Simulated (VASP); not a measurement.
Computed with vdW-DF2, VASP's PBE PAW potentials (set 64) (plane waves; VASP).

Input for VASP

### INCAR
```
SYSTEM = EuO
PREC = Accurate
ENCUT = 520
EDIFF = 1E-7
NELM = 100
ALGO = Normal
LREAL = .FALSE.
LASPH = .TRUE.
ISMEAR = 0
SIGMA = 0.05
GGA = ML
ZAB_VDW = -1.8867
LUSE_VDW = .TRUE.
AGGAC = 0.0
LMAXMIX = 6
LWAVE = .FALSE.
LCHARG = .FALSE.
ISIF = 2
```

File KPOINTS:
```
Automatic
0
Gamma
 9 9 9
```

**POSCAR**
```
EuO
1.0
  0.0000000000   2.5422519330   2.5422519330
  2.5422519330   0.0000000000   2.5422519330
  2.5422519330   2.5422519330   0.0000000000
Eu O
1 1
Direct
  0.0000000000   0.0000000000   0.0000000000
  0.5000000000   0.5000000000   0.5000000000
```

POTCAR, in this order: Eu_2 O (PBE.64 set). Program: vasp_std.

What VASP printed:

**OUTCAR**
```
 ion  position               nearest neighbor table
   1  0.000  0.000  0.000-   2 2.54   2 2.54   2 2.54   2 2.54   2 2.54   2 2.54
   2  0.500  0.500  0.500-   1 2.54   1 2.54   1 2.54   1 2.54   1 2.54   1 2.54
  LATTYP: Found a face centered cubic cell.
 ALAT       =     5.0845038660
 Subroutine PRICEL returns:
 Original cell was already a primitive cell.
 Subroutine GETGRP returns: Found 48 space group operations
The static configuration has the point symmetry O_h .
The dynamic configuration has the point symmetry O_h .
 Subroutine INISYM returns: Found 48 space group operations
 Subroutine IBZKPT returns following result:
 Found     35 irreducible k-points:

 Following reciprocal coordinates:
            Coordinates               Weight
  0.000000  0.000000  0.000000      1.000000
  0.111111  0.000000  0.000000      8.000000
  0.222222  0.000000  0.000000      8.000000
  0.333333  0.000000  0.000000      8.000000
  0.444444  0.000000  0.000000      8.000000
  0.111111  0.111111  0.000000      6.000000
  0.222222  0.111111  0.000000     24.000000
  0.333333  0.111111  0.000000     24.000000
  0.444444  0.111111  0.000000     24.000000
 -0.444444  0.111111  0.000000     24.000000
 -0.333333  0.111111  0.000000     24.000000
 -0.222222  0.111111  0.000000     24.000000
 -0.111111  0.111111  0.000000     12.000000
  0.222222  0.222222  0.000000      6.000000
  0.333333  0.222222  0.000000     24.000000
  0.444444  0.222222  0.000000     24.000000
 -0.444444  0.222222  0.000000     24.000000
 -0.333333  0.222222  0.000000     24.000000
 -0.222222  0.222222  0.000000     12.000000
  0.333333  0.333333  0.000000      6.000000
  0.444444  0.333333  0.000000     24.000000
 -0.444444  0.333333  0.000000     24.000000
 -0.333333  0.333333  0.000000     12.000000
  0.444444  0.444444  0.000000      6.000000
 -0.444444  0.444444  0.000000     12.000000
  0.333333  0.222222  0.111111     24.000000
  0.444444  0.222222  0.111111     48.000000
 -0.444444  0.222222  0.111111     48.000000
  0.444444  0.333333  0.111111     24.000000
 -0.444444  0.333333  0.111111     48.000000
 -0.333333  0.333333  0.111111     48.000000
 -0.222222  0.333333  0.111111     24.000000
 -0.444444  0.444444  0.111111     24.000000
 -0.333333  0.444444  0.111111     24.000000
 -0.333333  0.444444  0.222222     24.000000
   k-points           NKPTS =     35   k-points in BZ     NKDIM =     35   number of bands    NBANDS=     11
   number of dos      NEDOS =    301   number of ions     NIONS =      2
   total plane-waves  NPLWV =  21952
   dimension x,y,z NGX =    28 NGY =   28 NGZ =   28
   dimension x,y,z NGXF=    56 NGYF=   56 NGZF=   56
   ions per type =               1   1
   PREC   = accura    normal or accurate (medium, high low for compatibility)
   ISTART =      0    job   : 0-new  1-cont  2-samecut
   ICHARG =      2    charge: 1-file 2-atom 10-const
   ISPIN  =      1    spin polarized calculation?
   LNONCOLLINEAR =      F non collinear calculations
   LSORBIT =      F    spin-orbit coupling
   INIWAV =      1    electr: 0-lowe 1-rand  2-diag
   ENCUT  =  520.0 eV  38.22 Ry    6.18 a.u.   6.68  6.68  6.68*2*pi/ulx,y,z
   NELM   =    100;   NELMIN=  2; NELMDL= -5     # of ELM steps
   EDIFF  = 0.1E-06   stopping-criterion for ELM
   LREAL  =      F    real-space projection
   NLSPLINE    = F    spline interpolate recip. space projectors
   LMAXMIX     =    6 max onsite mixed and CHGCAR
   VOSKOWN=      0    Vosko Wilk Nusair interpolation
   EDIFFG = 0.1E-05   stopping-criterion for IOM
   NSW    =      0    number of steps for IOM
   NBLOCK =      1;   KBLOCK =      1    inner block; outer block
   IBRION =     -1    ionic relax: 0-MD 1-quasi-New 2-CG
...
```

OSZICAR:
```
       N       E                     dE             d eps       ncg     rms          rms(c)
DAV:   1     0.102188258033E+03    0.10219E+03   -0.61112E+03   813   0.119E+03
DAV:   2    -0.166997606817E+01   -0.10386E+03   -0.97089E+02  1188   0.337E+02
DAV:   3    -0.117617547494E+02   -0.10092E+02   -0.99921E+01  1197   0.101E+02
DAV:   4    -0.119113659890E+02   -0.14961E+00   -0.14910E+00  1219   0.106E+01
DAV:   5    -0.119128349865E+02   -0.14690E-02   -0.14683E-02  1128   0.852E-01    0.145E+01
DAV:   6    -0.932892145831E+01    0.25839E+01   -0.19458E+01  1219   0.340E+01    0.153E+01
DAV:   7    -0.917481906584E+01    0.15410E+00   -0.89158E-01  1185   0.856E+00    0.889E+00
DAV:   8    -0.916864263888E+01    0.61764E-02   -0.14728E-01  1141   0.520E+00    0.629E-01
DAV:   9    -0.916804328115E+01    0.59936E-03   -0.29604E-03  1089   0.650E-01    0.184E-01
DAV:  10    -0.916837567781E+01   -0.33240E-03   -0.10121E-03  1132   0.456E-01    0.962E-02
DAV:  11    -0.916838745920E+01   -0.11781E-04   -0.12178E-04  1153   0.149E-01    0.232E-02
DAV:  12    -0.916839329781E+01   -0.58386E-05   -0.11741E-05   848   0.482E-02    0.344E-03
DAV:  13    -0.916839374192E+01   -0.44411E-06   -0.50172E-07   911   0.111E-02    0.108E-03
DAV:  14    -0.916839384874E+01   -0.10683E-06   -0.32076E-07   839   0.814E-03    0.277E-04
DAV:  15    -0.916839386416E+01   -0.15421E-07   -0.68427E-09   566   0.129E-03
   1 F= -.91683939E+01 E0= -.91683939E+01  d E =-.891715E-18
```

OUTCAR:
```
------------------------ aborting loop because EDIFF is reached ----------------------------------------
  FORCE on cell =-STRESS in cart. coord.  units (eV):
  Direction    XX          YY          ZZ          XY          YZ          ZX
  --------------------------------------------------------------------------------------
  Total        0.0450012      0.0450012      0.0450012      0.0000000     -0.0000000      0.0000000
  in kB        2.1940625      2.1940625      2.1940625      0.0000000     -0.0000000      0.0000000
  external PRESSURE =       2.1940625 kB  Pullay stress =       0.0000000 kB
  volume of cell :       32.86
      direct lattice vectors                 reciprocal lattice vectors
     0.000000000  2.542251933  2.542251933    -0.196676023  0.196676023  0.196676023
     2.542251933  0.000000000  2.542251933     0.196676023 -0.196676023  0.196676023
     2.542251933  2.542251933  0.000000000     0.196676023  0.196676023 -0.196676023
  FREE ENERGIE OF THE ION-ELECTRON SYSTEM (eV)
  ---------------------------------------------------
  free  energy   TOTEN  =        -9.1683938642 eV

  energy  without entropy=       -9.1683938642  energy(sigma->0) =       -9.16839386
```
(Selected blocks of OUTCAR.)

The 4f electrons are frozen in the core of the lanthanide potential, so 4f levels, which can set the real gap, and their magnetism are missing.

The compound is EuO in the rock salt structure. It was relaxed first.
